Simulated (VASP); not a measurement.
All values below come from PBEsol GGA, VASP's PBE PAW potentials (set 64) (plane waves; VASP).

VASP input:

POSCAR:
```
InAs
1
    0.0000000000     3.1048128022     3.1048128022
    3.1048128022     0.0000000000     3.1048128022
    3.1048128022     3.1048128022     0.0000000000
In As
1 1
Direct
  0.0000000000   0.0000000000   0.0000000000
  0.2500000000   0.2500000000   0.2500000000
```

KPOINTS:
```
Automatic mesh
0
gamma
  12 12 12
```

**KPOINTS_OPT**
```
k-points along high-symmetry lines
16
Line-mode
Reciprocal
  0.000000   0.000000   0.000000 ! GAMMA
 -0.500000  -0.500000   0.000000 ! X

 -0.500000  -0.500000   0.000000 ! X
 -0.375000  -0.375000   0.250000 ! U

 -0.375000   0.000000   0.375000 ! K
  0.000000   0.000000   0.000000 ! GAMMA

  0.000000   0.000000   0.000000 ! GAMMA
  0.000000   0.000000   0.500000 ! L

  0.000000   0.000000   0.500000 ! L
 -0.500000  -0.250000   0.250000 ! W

 -0.500000  -0.250000   0.250000 ! W
 -0.500000  -0.500000   0.000000 ! X
```

**INCAR**
```
SYSTEM = InAs
PREC = Accurate
ENCUT = 400
EDIFF = 1E-7
NELM = 100
ALGO = Normal
LREAL = .FALSE.
LASPH = .TRUE.
ISMEAR = 0
SIGMA = 0.05
GGA = PS
LMAXMIX = 4
LWAVE = .TRUE.
LCHARG = .FALSE.
LORBIT = 11
ISIF = 2
```

POTCAR, in this order: In_d As (PBE.64 set). Program: vasp_std.

The resulting files:

File OSZICAR:
```
       N       E                     dE             d eps       ncg     rms          rms(c)
DAV:   1     0.103277870619E+03    0.10328E+03   -0.73252E+03  1872   0.121E+03
DAV:   2    -0.110929379922E+01   -0.10439E+03   -0.10102E+03  1937   0.290E+02
DAV:   3    -0.853530701218E+01   -0.74260E+01   -0.73698E+01  2472   0.852E+01
DAV:   4    -0.872179154954E+01   -0.18648E+00   -0.18639E+00  2127   0.156E+01
DAV:   5    -0.873023114428E+01   -0.84396E-02   -0.84392E-02  2708   0.286E+00    0.388E+00
DAV:   6    -0.848559063857E+01    0.24464E+00   -0.45079E-01  2806   0.127E+01    0.215E+00
DAV:   7    -0.846057243382E+01    0.25018E-01   -0.11289E-01  2589   0.343E+00    0.644E-01
DAV:   8    -0.845908346201E+01    0.14890E-02   -0.10943E-02  2285   0.148E+00    0.170E-01
DAV:   9    -0.845937069526E+01   -0.28723E-03   -0.10312E-03  2367   0.419E-01    0.993E-02
DAV:  10    -0.845941350447E+01   -0.42809E-04   -0.10477E-04  2845   0.113E-01    0.653E-02
DAV:  11    -0.845943196614E+01   -0.18462E-04   -0.48736E-05  2037   0.864E-02    0.299E-02
DAV:  12    -0.845943196710E+01   -0.95429E-09   -0.37850E-06  2177   0.205E-02    0.120E-02
DAV:  13    -0.845943199839E+01   -0.31291E-07   -0.81957E-07  2197   0.598E-03
   1 F= -.84594320E+01 E0= -.84594065E+01  d E =-.509629E-04
       N       E                     dE             ncg
       N       E                     dE             ncg
```

### OUTCAR
```
------------------------ aborting loop because EDIFF is reached ----------------------------------------
  FORCE on cell =-STRESS in cart. coord.  units (eV):
  Direction    XX          YY          ZZ          XY          YZ          ZX
  --------------------------------------------------------------------------------------
  Total       -1.0651422     -1.0651422     -1.0651422      0.0000000      0.0000000      0.0000000
  in kB      -28.5089956    -28.5089956    -28.5089956      0.0000000      0.0000000      0.0000000
  external PRESSURE =     -28.5089956 kB  Pullay stress =       0.0000000 kB
  volume of cell :       59.86
      direct lattice vectors                 reciprocal lattice vectors
     0.000000000  3.104812802  3.104812802    -0.161040305  0.161040305  0.161040305
     3.104812802  0.000000000  3.104812802     0.161040305 -0.161040305  0.161040305
     3.104812802  3.104812802  0.000000000     0.161040305  0.161040305 -0.161040305
  FREE ENERGIE OF THE ION-ELECTRON SYSTEM (eV)
  ---------------------------------------------------
  free  energy   TOTEN  =        -8.4594319984 eV

  energy  without entropy=       -8.4593810355  energy(sigma->0) =       -8.45940652

 total charge

# of ion       s       p       d       tot
------------------------------------------
    1        0.851   0.663   9.879  11.393
    2        1.231   1.508   0.018   2.757
--------------------------------------------------
tot          2.082   2.171   9.897  14.150
```
(Selected blocks of OUTCAR.)

OUTCAR:
```
 val. band max:        3.6038734712   @ k =   0.0000   0.0000   0.0000

 cond. band min:       4.1640922777   @ k =   0.0833   0.0000   0.0000


 Fermi energy:         3.6210007950

 k-point     1 :       0.0000    0.0000    0.0000
  band No.  band energies     occupation
      1     -10.5833      2.00000
      2     -10.5833      2.00000
      3     -10.5833      2.00000
      4     -10.4854      2.00000
      5     -10.4854      2.00000
      6      -7.8000      2.00000
      7       2.9247      2.00000
      8       3.6039      1.37193
      9       3.6039      1.37193
     10       3.6039      1.37192
     11       7.4207      0.00000
     12       7.4207      0.00000
     13       7.4207      0.00000

 k-point     2 :       0.0833    0.0000    0.0000
  band No.  band energies     occupation
      1     -10.5900      2.00000
      2     -10.5813      2.00000
      3     -10.5813      2.00000
      4     -10.4854      2.00000
      5     -10.4854      2.00000
      6      -7.7369      2.00000
      7       2.1507      2.00000
      8       3.5232      1.99431
      9       3.5232      1.99431
     10       4.1641      0.00000
     11       7.4192      0.00000
     12       7.5431      0.00000
     13       7.5431      0.00000

 k-point     3 :       0.1667    0.0000    0.0000
  band No.  band energies     occupation
      1     -10.6079      2.00000
      2     -10.5759      2.00000
      3     -10.5759      2.00000
      4     -10.4853      2.00000
      5     -10.4853      2.00000
      6      -7.5547      2.00000
      7       1.0592      2.00000
      8       3.3257      2.00000
      9       3.3257      2.00000
     10       4.5647      0.00000
     11       7.7011      0.00000
     12       7.8265      0.00000
     13       7.8265      0.00000

 k-point     4 :       0.2500    0.0000    0.0000
  band No.  band energies     occupation
      1     -10.6313      2.00000
      2     -10.5692      2.00000
      3     -10.5692      2.00000
...
```

Unless said otherwise, spin-orbit coupling is left out, though it shifts the bands of the heavy elements here.

The compound is InAs in the zinc blende structure. This cell is one point of a volume scan, at 1.06 of the reference volume.

The run is gapless: at Γ the threefold p-like level at 3.6039 eV is only partly filled, and the s-like level that should be the conduction band edge lies below it, at 2.9247 eV. The val. band max and cond. band min printed above come from the coarse k-mesh, and their difference is no band gap. Semilocal functionals such as PBEsol tend to invert these levels in InAs, which is a semiconductor at its normal volume.
